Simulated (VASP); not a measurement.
Given:

```
Pt11S21
1.0
   14.30101     0.00000     0.00000
   -7.15050    12.38504     0.00000
    0.00000     0.00000    12.76360
Pt S
33 63
Cartesian
  0.00000   0.00000   0.00000
  0.00000   0.00000   6.38180
 -1.78763   3.09626   0.00000
 -1.78763   3.09626   6.38180
 -3.57525   6.19252   0.00000
 -3.57525   6.19252   6.38180
 -5.36288   9.28878   0.00000
 -5.36288   9.28878   6.38180
  3.57525   0.00000   0.00000
  3.57525   0.00000   6.38180
  1.78763   3.09626   0.00000
  3.61267   4.16161   5.03031
  1.80816   3.13268   6.32760
  0.00000   6.19252   0.00000
  0.00000   6.19252   6.38180
 -1.78763   9.28878   0.00000
 -1.78763   9.28878   6.38180
  7.15050   0.00000   0.00000
  7.15050   0.00000   6.38180
  5.36288   3.09626   0.00000
  5.38849   3.10181   6.38932
  3.57525   6.19252   0.00000
  3.62163   6.18650   6.41446
  1.78763   9.28878   0.00000
  1.78763   9.28878   6.38180
 10.72576   0.00000   0.00000
 10.72576   0.00000   6.38180
  8.93813   3.09626   0.00000
  8.93813   3.09626   6.38180
  7.15050   6.19252   0.00000
  7.15050   6.19252   6.38180
  5.36288   9.28878   0.00000
  5.36288   9.28878   6.38180
  1.78763   1.03208   4.97563
 -0.00001   2.06418   1.40617
  1.78763   1.03208  11.35743
 -0.00001   2.06418   7.78796
  0.00001   4.12834   4.97563
 -1.78763   5.16044   1.40617
  0.00001   4.12834  11.35743
 -1.78763   5.16044   7.78796
 -1.78762   7.22460   4.97563
 -3.57526   8.25670   1.40617
 -1.78762   7.22460  11.35743
 -3.57526   8.25670   7.78796
 -3.57525  10.32086   4.97563
 -5.36289  11.35295   1.40617
 -3.57525  10.32086  11.35743
 -5.36289  11.35295   7.78796
  5.36289   1.03208   4.97563
  3.57525   2.06418   1.40617
  5.36289   1.03208  11.35743
  3.57525   2.06418   7.78796
  1.78762   5.16044   1.40617
  3.57526   4.12834  11.35743
  1.78762   5.16044   7.78796
  1.78763   7.22460   4.97563
 -0.00001   8.25670   1.40617
  1.78763   7.22460  11.35743
 -0.00001   8.25670   7.78796
  0.00001  10.32086   4.97563
 -1.78763  11.35295   1.40617
  0.00001  10.32086  11.35743
 -1.78763  11.35295   7.78796
  8.93814   1.03208   4.97563
  7.15050   2.06418   1.40617
  8.93814   1.03208  11.35743
  7.15050   2.06418   7.78796
  7.15051   4.12834   4.97563
  5.36287   5.16044   1.40617
  7.15051   4.12834  11.35743
  5.36287   5.16044   7.78796
  5.36289   7.22460   4.97563
  3.57525   8.25670   1.40617
  5.36289   7.22460  11.35743
  3.57525   8.25670   7.78796
  3.57526  10.32086   4.97563
  1.78762  11.35295   1.40617
  3.57526  10.32086  11.35743
  1.78762  11.35295   7.78796
 12.51339   1.03208   4.97563
 10.72575   2.06418   1.40617
 12.51339   1.03208  11.35743
 10.72575   2.06418   7.78796
 10.72576   4.12834   4.97563
  8.93812   5.16044   1.40617
 10.72576   4.12834  11.35743
  8.93812   5.16044   7.78796
  8.93814   7.22460   4.97563
  7.15050   8.25670   1.40617
  8.93814   7.22460  11.35743
  7.15050   8.25670   7.78796
  7.15051  10.32086   4.97563
  5.36287  11.35295   1.40617
  7.15051  10.32086  11.35743
  5.36287  11.35295   7.78796
```
Cell charge -1.

Level of theory: PBE GGA, VASP's PBE PAW potentials (set 64) (plane waves; VASP 6.6.1). Run with PREC = Normal, LREAL = Auto, ISYM = 0, NELECT = 709.0, EDIFF = 1E-5, 400 eV cut-off, 1×1×1 Γ-centred mesh, Gaussian smearing of 0.050 eV, potentials Pt S. The cell's moment is fixed (NUPDOWN = 1).

The cell is charged, with a uniform compensating background. The supercell is sampled at Γ alone, which is coarse: total energies, pressure and levels can be off, energies of defects by several tenths of an eV. The run has a spin-polarised start.

Q: The ions are relaxed. What does this cell relax into?

A: 
```
Pt11S21
1.0
   14.30101     0.00000     0.00000
   -7.15050    12.38504     0.00000
    0.00000     0.00000    12.76360
Pt S
33 63
Cartesian
  0.00084   0.00013   0.00170
  0.00588   0.00753   6.37729
 -1.78711   3.09716   0.00105
 -1.77818   3.09847   6.37681
 10.72581   6.19091  12.76268
 -3.57216   6.19223   6.38154
  8.93668   9.28965  12.76330
 -5.36172   9.29140   6.38171
  3.57518   0.00138   0.00520
  3.57761   0.00878   6.38557
  1.78729   3.09605   0.00434
  3.57957   4.13119   4.88609
  1.78287   3.09332   6.40845
  0.00067   6.19204   0.00511
  0.00899   6.19035   6.38759
 -1.78617   9.28962  12.76314
 -1.78489   9.29011   6.38145
  7.14953   0.00015   0.00162
  7.14944   0.00568   6.37923
  5.36305   3.09624   0.00454
  5.37342   3.09378   6.41463
  3.57528   6.19281   0.00410
  3.57825   6.20124   6.41562
  1.78723   9.28811   0.00097
  1.79268   9.28404   6.38155
 10.72575   0.00010   0.00025
 10.72833   0.00151   6.37890
  8.93750   3.09709   0.00100
  8.93556   3.09687   6.38065
  7.14937   6.19187   0.00553
  7.14818   6.19101   6.39157
  5.36317   9.28805   0.00099
  5.36271   9.28572   6.38266
  1.80210   1.05273   5.15503
 -0.00017   2.06452   1.23368
  1.78809   1.03487  11.53741
 -0.02109   2.05266   7.62736
  0.02535   4.13150   5.15598
 -1.78883   5.16006   1.23028
  0.00241   4.12742  11.53671
 -1.78233   5.16024   7.60953
 -1.78252   7.22471   5.15443
 -3.57524   8.25684   1.22651
 -1.79294   7.22828  11.53215
 -3.57364   8.25831   7.61281
 -3.57335  10.32419   5.15311
 -5.36358  11.35192   1.23061
 -3.57539  10.31441  11.53229
 -5.36006  11.35733   7.60916
  5.35502   1.05454   5.15971
  3.57517   2.08375   1.24690
  5.36242   1.03515  11.53730
  3.57677   2.08486   7.61590
  1.80439   5.15030   1.24664
  3.57527   4.12848  11.53795
  1.80711   5.15008   7.61635
  1.80373   7.20649   5.16191
 -0.00035   8.25807   1.23085
  1.79006   7.22287  11.53766
  0.00265   8.25615   7.61214
  0.00568  10.32215   5.15003
 -1.78711  11.35185   1.23043
  0.00201  10.32211  11.53224
 -1.78708  11.35560   7.61018
  8.94056   1.03279   5.14603
  7.15064   2.06447   1.23361
  8.93756   1.03257  11.53346
  7.17965   2.04868   7.63251
  7.13123   4.13018   5.16347
  5.34577   5.15010   1.24737
  7.14785   4.12734  11.53674
  5.34961   5.15157   7.62055
  5.35522   7.20746   5.16434
  3.57519   8.25717   1.23349
  5.36049   7.22278  11.53774
  3.57759   8.28855   7.63659
  3.57690  10.32067   5.14833
  1.78719  11.35254   1.22895
  3.57522  10.32038  11.53257
  1.79265  11.35565   7.60866
 12.51505   1.03430   5.14435
 10.72567   2.06524   1.22928
 12.51391   1.03265  11.53351
 10.73059   2.06225   7.60783
 10.72733   4.12484   5.14897
  8.93926   5.16010   1.23008
 10.72577   4.12560  11.53194
  8.94070   5.15984   7.61220
  8.93761   7.22486   5.15589
  7.15059   8.25817   1.23098
  8.94301   7.22818  11.53268
  7.15231   8.25853   7.61371
  7.14835  10.32341   5.15035
  5.36326  11.35243   1.22901
  7.14852  10.32206  11.53232
  5.36369  11.35849   7.60770
```
Cell charge -1. The cell ends with 1.00 μB, on the first 30 sites 0.01 0.01 0.01 0.01 0.01 0.01 0.01 0.01 0.04 0.01 0.01 0.02 0.01 0.04 0.01 0.01 0.01 0.01 0.01 0.01 0.01 0.01 0.01 0.01 0.01 0.01 0.01 0.01 0.01 0.04 μB.

Q: How much energy does the relaxation gain?

A: The energy (σ→0) changes by -115.5 meV/atom, in 14 ionic steps. Most of this isn't the defect's own relaxation: the start has the host's sulfur layers too far from the platinum planes, and sulfur throughout the cell moves back towards them.

```
step  E(σ→0) (eV)  max force (eV/Å)  pressure (GPa)  volume (Å³)
----  -----------  ----------------  --------------  -----------
1       -478.2649             2.625           -8.04      2260.67
2       -486.4656             1.236           -4.18      2260.67
3       -488.4723             3.493           -0.52      2260.67
4       -489.1544             1.218            1.21      2260.67
5       -489.2961             0.459            0.64      2260.67
6       -489.3309             0.172            0.49      2260.67
7       -489.3323             0.176            0.46      2260.67
8       -489.3393             0.116            0.43      2260.67
9       -489.3405             0.113            0.41      2260.67
10      -489.3439             0.091            0.43      2260.67
11      -489.3460             0.088            0.45      2260.67
12      -489.3482             0.042            0.46      2260.67
13      -489.3483             0.042            0.46      2260.67
14      -489.3491             0.025            0.45      2260.67
```

The cell is a supercell of layered PtS₂ with a defect, platinum on a sulfur site (Pt_S), charge -1. The moment is spread thinly over the platinum sites, with only 0.02 μB on the defect's own atom: the added electron sits in a band-like state of the cell and isn't bound tightly to the defect, so this isn't the geometry of a localised charge state. The lattice is held fixed, and PBE has no dispersion correction, which layered crystals need for a sound layer spacing.
